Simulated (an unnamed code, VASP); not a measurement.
## Ge3SbSe in VASP and in the unnamed code

Contents of INCAR:

```
PREC = Accurate
ENCUT = 600
EDIFF = 1E-6
ISMEAR = 0
SIGMA = 0.1
LREAL = F
LASPH = T
NELM = 100
ALGO = Normal
ISIF = 3
LWAVE = F
LCHARG = F
GGA = PE
IBRION = 2
NSW = 90
EDIFFG = -0.04
```

KPOINTS

```
regular mesh
0
Gamma
  4 4 4
```

The input POSCAR:

```
Ge3SbSe
1.0
    4.8756573200      0.0000000000      0.0000000000
    0.0000000000      4.8756573200      0.0000000000
    0.0000000000      0.0000000000      4.8104917400
Ge Sb Se
3 1 1
Direct
    0.0000000000      0.5000000000      0.0000000000
    0.5000000000      0.0000000000      0.0000000000
    0.0000000000      0.0000000000      0.0000000000
    0.0000000000      0.0000000000      0.5000000000
    0.5000000000      0.5000000000      0.5000000000
```

Input for the unnamed code:

```yaml
crystal:
  lattice:
    - [4.87565732, 0.0, 0.0]
    - [0.0, 4.87565732, 0.0]
    - [0.0, 0.0, 4.81049174]
  atoms:
    - { symbol: Ge, position: [0.0, 0.5, 0.0] }
    - { symbol: Ge, position: [0.5, 0.0, 0.0] }
    - { symbol: Ge, position: [0.0, 0.0, 0.0] }
    - { symbol: Sb, position: [0.0, 0.0, 0.5] }
    - { symbol: Se, position: [0.5, 0.5, 0.5] }
basis:
  ecutwfc: 420
kpoints:
  mp_grid: { grid: [4, 4, 4] }
hamiltonian:
  xc: pbe
scf:
  occupations: { method: gaussian, width: 0.1 }
  lower_state_search: "off"
output:
  forces: true
  stress: true
  eigenvalues: true
relax:
  adjacent_minimum: "off"
  f_tol: 0.04
  max_steps: 70
  cell: { stress_tol: 0.4 }
```

Alike in both runs: task relaxation of cell and atoms; functional PBE; k mesh 4 × 4 × 4; occupations gaussian, width 0.1 eV; no spin polarisation.

|  | VASP | unnamed code |
| --- | --- | --- |
| version | VASP 6.6.1 | unnamed code |
| potentials or method | VASP PAW PBE potentials, release 64 (Ge_d, Sb, Se) | scalar-relativistic, plane waves, PAW |
| plane-wave cutoff (eV) | 600 | 420 |
| valence electrons in the cell | 53 | 73 |

```csv
,VASP,unnamed code,unnamed code less VASP
"gap on the k mesh at the Fermi level, each at its own relaxed structure (eV)",none,none,-
relaxed volume (Å³/atom),26.90,26.82,-0.081
relaxed cell length with the largest relative difference (Å),5.288,5.281,-0.0072
energy change over the relaxation (meV/atom),-153,-152,+0.7
```

A gap of «none» marks a metal or a gap that the smearing closes. The two sets of potentials don't hold the same shells in valence.

Caveats: the volume moved by over 15 % (VASP). Spin-orbit coupling is left out, which matters for the levels of Sb.

Run times:

- unnamed code: 36 s of wall time on 1 thread of an Arm Neoverse V2, started by `dft run input.yaml --threads 1 --pin off --max-ram 2560MiB --backend cpu --events-out ev --progress --plain --runs-dir out`.

Each time is that of a single run on a shared host, so it is rough. The unnamed code's time covers its whole relaxation, of 6 steps. The unnamed code was a development build. These times show the scale of the cost.
